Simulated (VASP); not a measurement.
These are PBE GGA, VASP's PBE PAW potentials (set 64) (plane waves; VASP 6.6.1) values and carry that method's errors.

A VASP calculation is set up with these files.

KPOINTS:
```
Automatic mesh
0
Gamma
5 5 2
0 0 0
```

File POSCAR:
```
HgS
1.0
  4.4874230000   0.0000000000   0.0000000000
 -2.2437120000   3.8862220000   0.0000000000
  0.0000000000   0.0000000000   9.8703340000
Hg S
3 3
direct
  0.2415500000   0.0000000000   0.6666670000
  0.0000000000   0.2415500000   0.3333330000
  0.7584500000   0.7584500000   0.0000000000
  0.5434900000   0.0000000000   0.1666670000
  0.0000000000   0.5434900000   0.8333330000
  0.4565100000   0.4565100000   0.5000000000
```

INCAR:
```
SIGMA = 0.02
ISMEAR = -1
ISIF = 2   # forces and stress, cell fixed
LWAVE = .FALSE.
LASPH = .TRUE.
LMAXMIX = 6   # l cut-off of mixed one-centre charges
PREC = Accurate
SYSTEM = HgS
GGA = PE   # PBE
ALGO = Normal   # blocked Davidson
LREAL = .FALSE.
ENCUT = 300
NELM = 100
LCHARG = .FALSE.
EDIFF = 1E-6   # SCF stop (eV)
```

POTCAR, in this order: Hg S (PBE.64 set). Program: vasp_std.

**Question.** Predict the energy per atom (σ→0), pressure.

**Answer.** 
```json
{
 "energy per atom (σ→0)": "-2272 meV/atom",
 "pressure": "-22.4 kbar"
}
```

File OSZICAR:
```
...
DAV:   8    -0.136323697002E+02    0.16063E-01   -0.15287E-01   704   0.314E+00    0.702E-01
DAV:   9    -0.136290956155E+02    0.32741E-02   -0.26287E-02   744   0.139E+00    0.183E-01
DAV:  10    -0.136294373080E+02   -0.34169E-03   -0.17240E-03   744   0.226E-01    0.158E-01
DAV:  11    -0.136295731275E+02   -0.13582E-03   -0.46027E-04   720   0.143E-01    0.457E-02
DAV:  12    -0.136295949790E+02   -0.21851E-04   -0.82873E-05   728   0.577E-02    0.255E-02
DAV:  13    -0.136295965955E+02   -0.16165E-05   -0.34366E-06   624   0.148E-02    0.160E-02
DAV:  14    -0.136295960340E+02    0.56149E-06   -0.28416E-06   520   0.128E-02
   1 F= -.13629596E+02 E0= -.13629596E+02  d E =-.424019E-10
```

The structure is HgS in the cinnabar form (space group P3_221), from a computed database. The cell was not relaxed at this level. The pressure includes Pulay stress from the 300 eV cutoff, so it is not the converged pressure of this cell.
